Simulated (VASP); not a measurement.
Level of theory: PBEsol GGA, VASP's PBE PAW potentials (set 64) (plane waves; VASP 6.6.1).

The input files of a VASP run:

INCAR:
```
ALGO  =  Normal
EDIFF  =  1E-7
ENCUT  =  400
GGA  =  PS
ISIF  =  2
ISMEAR  =  -5
LASPH  =  .TRUE.
LCHARG  =  .TRUE.
LEFG  =  .TRUE.
LMAXMIX  =  4
LORBIT  =  11
LREAL  =  .FALSE.
LWAVE  =  .FALSE.
NEDOS  =  601
NELM  =  100
PREC  =  Accurate
SYSTEM  =  In4As2Sb2
```

### POSCAR
```
In4As2Sb2
12.627620
 -0.0007550589   0.4999999983   0.4999998473
  0.4992444304   0.0000005090   0.4992442771
  0.2496224697   0.2496224697   0.0000000000
In Sb As
4 2 2
Cartesian
  0.0041973334   0.4950476060   0.4950475459
  0.2538195486   0.4950478605   0.7446696845
  0.7438444849   0.5042678636   0.7538892244
  0.4942222697   0.5042676091   0.5042670858
  0.1239756404   0.1256468293   0.1256464922
  0.3735978555   0.1256470838   0.3752686308
  0.1247729013   0.3744720380   0.3744717403
  0.3743951165   0.3744722925   0.6240938788
```

### KPOINTS
```
Regular mesh
0
Gamma
  5 5 9
```

POTCAR, in this order: In_d Sb As (PBE.64 set). Program: vasp_std.

The resulting files:

File OUTCAR:
```
 ion  position               nearest neighbor table
   1  0.985  0.005  0.010-   7 2.64   5 2.77   5 2.77   6 2.77
   2  0.985  0.505  0.010-   8 2.64   6 2.77   6 2.77   5 2.77
   3  0.514  0.995  0.991-   8 2.70   7 2.70   7 2.70   5 2.82
   4  0.514  0.495  0.991-   7 2.70   8 2.70   8 2.70   6 2.82
   5  0.127  0.124  0.249-   1 2.77   1 2.77   2 2.77   3 2.82
   6  0.127  0.624  0.249-   2 2.77   2 2.77   1 2.77   4 2.82
   7  0.624  0.125  0.251-   1 2.64   4 2.70   3 2.70   3 2.70
   8  0.624  0.625  0.251-   2 2.64   3 2.70   4 2.70   4 2.70
  LATTYP: Found a simple monoclinic cell.
 ALAT       =     7.7211168651
 B/A-ratio  =     0.5773511722
 C/A-ratio  =     1.0020181549
 COS(beta)  =    -0.3326626057
 Subroutine PRICEL returns following result:
  LATTYP: Found a trigonal (rhomboedric) cell.
 ALAT       =     7.7366978250
 COS(alpha) =     0.8340034392
 Subroutine GETGRP returns: Found  2 space group operations
The static configuration has the point symmetry C_1h.
The dynamic configuration has the point symmetry C_1h.
 Subroutine INISYM returns: Found  2 space group operations
 Subroutine IBZKPT returns following result:
 Found    113 irreducible k-points:

...
```

### OSZICAR
```
       N       E                     dE             d eps       ncg     rms          rms(c)
DAV:   1     0.614664947720E+03    0.61466E+03   -0.27118E+04  9718   0.148E+03
DAV:   2     0.412245767800E+02   -0.57344E+03   -0.56388E+03  9992   0.400E+02
DAV:   3    -0.292657255259E+02   -0.70490E+02   -0.69310E+02 11446   0.168E+02
DAV:   4    -0.328772754119E+02   -0.36115E+01   -0.35964E+01 11785   0.399E+01
DAV:   5    -0.330387785936E+02   -0.16150E+00   -0.16146E+00 14888   0.764E+00    0.852E+00
DAV:   6    -0.322731209211E+02    0.76566E+00   -0.15931E+00 12877   0.140E+01    0.465E+00
DAV:   7    -0.321830698104E+02    0.90051E-01   -0.72737E-01 13547   0.546E+00    0.124E+00
DAV:   8    -0.321748200313E+02    0.82498E-02   -0.95435E-02 13254   0.286E+00    0.615E-01
DAV:   9    -0.321757273722E+02   -0.90734E-03   -0.10346E-02 13176   0.682E-01    0.375E-01
DAV:  10    -0.321762104703E+02   -0.48310E-03   -0.16729E-03 13756   0.211E-01    0.176E-01
DAV:  11    -0.321763650371E+02   -0.15457E-03   -0.30652E-04 11851   0.110E-01    0.323E-02
DAV:  12    -0.321763650203E+02    0.16749E-07   -0.11685E-04 13538   0.629E-02    0.316E-02
DAV:  13    -0.321763657941E+02   -0.77376E-06   -0.99665E-06 10982   0.158E-02    0.320E-02
DAV:  14    -0.321763705567E+02   -0.47626E-05   -0.72028E-06 12889   0.244E-02    0.232E-02
DAV:  15    -0.321763791276E+02   -0.85709E-05   -0.71791E-05 11920   0.173E-02    0.434E-02
DAV:  16    -0.321763757979E+02    0.33297E-05   -0.31136E-06 10960   0.127E-02    0.427E-02
DAV:  17    -0.321763719453E+02    0.38526E-05   -0.45246E-06 10899   0.786E-03    0.295E-02
DAV:  18    -0.321763711661E+02    0.77922E-06   -0.71838E-07  9338   0.380E-03    0.254E-02
DAV:  19    -0.321763693398E+02    0.18262E-05   -0.53229E-07  9539   0.373E-03    0.210E-02
DAV:  20    -0.321763681324E+02    0.12074E-05   -0.12889E-05  9890   0.499E-03    0.164E-02
DAV:  21    -0.321763685638E+02   -0.43140E-06   -0.14407E-06 10523   0.580E-03    0.951E-03
DAV:  22    -0.321763676706E+02    0.89318E-06   -0.49373E-07  8643   0.351E-03    0.830E-03
DAV:  23    -0.321763680899E+02   -0.41925E-06   -0.70978E-08  5621   0.185E-03    0.869E-03
DAV:  24    -0.321763685822E+02   -0.49232E-06   -0.66381E-08  5567   0.131E-03    0.917E-03
DAV:  25    -0.321763684095E+02    0.17268E-06   -0.13526E-08  5522   0.940E-04    0.906E-03
DAV:  26    -0.321763691243E+02   -0.71484E-06   -0.37383E-05 10128   0.598E-03    0.971E-03
DAV:  27    -0.321763694410E+02   -0.31665E-06   -0.30901E-07  9239   0.308E-03    0.101E-02
DAV:  28    -0.321763689319E+02    0.50911E-06   -0.37259E-08  5483   0.121E-03    0.959E-03
DAV:  29    -0.321763680432E+02    0.88866E-06   -0.12470E-07  6432   0.143E-03    0.877E-03
DAV:  30    -0.321763675593E+02    0.48395E-06   -0.66326E-08  5442   0.109E-03    0.829E-03
DAV:  31    -0.321763672624E+02    0.29685E-06   -0.43136E-06  6509   0.154E-03    0.782E-03
DAV:  32    -0.321763671761E+02    0.86308E-07   -0.22789E-06  5405   0.141E-03    0.780E-03
DAV:  33    -0.321763676090E+02   -0.43290E-06   -0.10782E-05  5438   0.137E-03    0.816E-03
DAV:  34    -0.321763671413E+02    0.46768E-06   -0.32716E-08  5402   0.147E-03    0.771E-03
DAV:  35    -0.321763678945E+02   -0.75316E-06   -0.15618E-05  7656   0.170E-03    0.850E-03
DAV:  36    -0.321763672682E+02    0.62632E-06   -0.64645E-08  5415   0.172E-03    0.793E-03
DAV:  37    -0.321763673396E+02   -0.71453E-07   -0.59865E-09  5384   0.602E-04
   1 F= -.32176367E+02 E0= -.32176367E+02  d E =0.000000E+00
```

**OUTCAR**
```
------------------------ aborting loop because EDIFF is reached ----------------------------------------
  FORCE on cell =-STRESS in cart. coord.  units (eV):
  Direction    XX          YY          ZZ          XY          YZ          ZX
  --------------------------------------------------------------------------------------
  Total       -0.0225429     -0.0225429     -0.0040469      0.0427830     -0.0085636      0.0085635
  in kB       -0.1438243     -0.1438243     -0.0258192      0.2729561     -0.0546357      0.0546353
  external PRESSURE =      -0.1044893 kB  Pullay stress =       0.0000000 kB
  volume of cell :      251.12
      direct lattice vectors                 reciprocal lattice vectors
    -0.009534597  6.313809979  6.313808071    -0.079131778  0.079131778  0.079131721
     6.304268954  0.000006427  6.304267019     0.079251538 -0.079251538  0.079371241
     3.152137691  3.152137691  0.000000000     0.158502752  0.158742273 -0.158502963
 POSITION                                       TOTAL-FORCE (eV/Angst)
 -----------------------------------------------------------------------------------
      0.05300      6.25127      6.25127        -0.006046      0.006046     -0.002339
      3.20514      6.25128      9.40341        -0.006046      0.006046     -0.002339
      9.39299      6.36770      9.51983         0.001297     -0.001297     -0.003312
      6.24085      6.36770      6.36769         0.001297     -0.001297     -0.003312
      1.56552      1.58662      1.58662         0.010110     -0.010110     -0.001813
      4.71765      1.58662      4.73875         0.010110     -0.010110     -0.001813
      1.57558      4.72869      4.72869        -0.005361      0.005361      0.007464
      4.72772      4.72869      7.88082        -0.005361      0.005361      0.007464
 -----------------------------------------------------------------------------------
    total drift:                               -0.000621      0.000625      0.000185
  FREE ENERGIE OF THE ION-ELECTRON SYSTEM (eV)
  ---------------------------------------------------
  free  energy   TOTEN  =       -32.1763673396 eV

  energy  without entropy=      -32.1763673396  energy(sigma->0) =      -32.17636734

 total charge

# of ion       s       p       d       tot
------------------------------------------
    1        0.865   0.748   9.873  11.486
    2        0.865   0.748   9.873  11.486
    3        0.858   0.661   9.875  11.394
    4        0.858   0.661   9.875  11.394
    5        1.136   1.351   0.021   2.508
    6        1.136   1.351   0.021   2.508
    7        1.232   1.507   0.019   2.759
    8        1.232   1.507   0.019   2.759
--------------------------------------------------
tot          8.182   8.534  39.575  56.291

 Electric field gradients after diagonalization (V/A^2)
 (convention: |V_zz| > |V_xx| > |V_yy|)
----------------------------------------------------------------------
 ion       V_xx      V_yy      V_zz     asymmetry (V_yy - V_xx)/ V_zz
----------------------------------------------------------------------
   1      -1.015    -0.527     1.542       0.317
   2      -1.015    -0.527     1.542       0.317
   3       2.492     2.239    -4.732       0.053
   4       2.492     2.239    -4.732       0.053
   5     -23.863   -22.971    46.835       0.019
   6     -23.863   -22.971    46.835       0.019
   7      13.878    13.724   -27.602       0.006
   8      13.878    13.724   -27.602       0.006
```
(Selected blocks of OUTCAR.)

OUTCAR:
```
 val. band max:        4.6932722708   @ k =   0.0000   0.0000   0.0000

 cond. band min:       4.6933327095   @ k =   0.0000   0.0000   0.0000


 Fermi energy:         4.6932616552

 k-point     1 :       0.0000    0.0000    0.0000
  band No.  band energies     occupation
      1     -10.1081      2.00000
      2     -10.0634      2.00000
      3     -10.0069      2.00000
      4      -9.9972      2.00000
      5      -9.9972      2.00000
      6      -9.9708      2.00000
      7      -9.9348      2.00000
      8      -9.9215      2.00000
      9      -9.9214      2.00000
     10      -9.9108      2.00000
     11      -9.8503      2.00000
     12      -9.8397      2.00000
     13      -9.7908      2.00000
     14      -9.7908      2.00000
     15      -9.7837      2.00000
     16      -9.7643      2.00000
     17      -9.7176      2.00000
     18      -9.7044      2.00000
     19      -9.7043      2.00000
     20      -9.6989      2.00000
     21      -6.8720      2.00000
     22      -5.8177      2.00000
     23      -5.1495      2.00000
     24      -4.2761      2.00000
     25      -1.3535      2.00000
     26      -1.1424      2.00000
     27      -1.1005      2.00000
     28       2.1943      2.00000
     29       2.2387      2.00000
     30       3.3774      2.00000
     31       3.3774      2.00000
     32       3.5266      2.00000
     33       3.6218      2.00000
     34       3.7560      2.00000
     35       4.4412      2.00000
     36       4.6933      2.00000
     37       4.6933      0.00000
     38       5.0438      0.00000
     39       5.5327      0.00000
     40       5.9101      0.00000
     41       6.0946      0.00000
     42       7.8631      0.00000
     43       7.8820      0.00000

 k-point     2 :       0.2000    0.0000    0.0000
  band No.  band energies     occupation
      1     -10.1069      2.00000
      2     -10.0621      2.00000
      3     -10.0057      2.00000
      4      -9.9969      2.00000
      5      -9.9969      2.00000
...
```

For a metal the tetrahedron method with Blöchl corrections gives inexact stress and forces. Unless said otherwise, spin-orbit coupling is left out, though it shifts the bands of the heavy elements here.

The structure was generated: In4As2Sb2 was put into an ordered model structure (R3m), which need not be its known phase. It was relaxed first. In R3m each atom here lies on a threefold axis, so the asymmetry of its electric field gradient should be zero. The doubled cell and its k-mesh break that axis, and the non-zero asymmetries (0.317 on the first In atoms) are an artefact of this.
